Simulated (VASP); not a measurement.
**KMnF₃ (space group Pm-3m): computed properties**

Level of theory: r2SCAN meta-GGA, VASP's PBE PAW potentials (set 64) (plane waves; VASP).

```json
{
 "space_group": "Pm-3m (221)",
 "cell": "a = b = c = 4.183 Å, α = β = γ = 90.00°",
 "volume_per_atom": "14.64 Å^3/atom",
 "band gap (over mesh and band path)": "2.03 eV",
 "smallest direct gap (over mesh and band path)": "3.41 eV",
 "cell_moment": "5.00 μB",
 "band_edge_character": "indirect, R to Γ",
 "density": "3.43 g/cm³",
 "mean ε∞ (independent particles)": "2.22"
}
```

```
CELL_PARAMETERS angstrom
      4.18268     0.00000     0.00000
      0.00000     4.18268     0.00000
      0.00000     0.00000     4.18268
ATOMIC_POSITIONS crystal
  K  0.50000 0.50000 0.50000
  Mn 0.00000 0.00000 0.00000
  F  0.50000 0.00000 0.00000
  F  0.00000 0.50000 0.00000
  F  0.00000 0.00000 0.50000
```

The run has a spin-polarised start. With one Mn per cell, the order is ferromagnetic. Other spin orders were not tried in this run.

The structure comes from a computed database's KMnF3 entry (Pm-3m); how it stands against other phases isn't given here. The cell was not relaxed at this level.
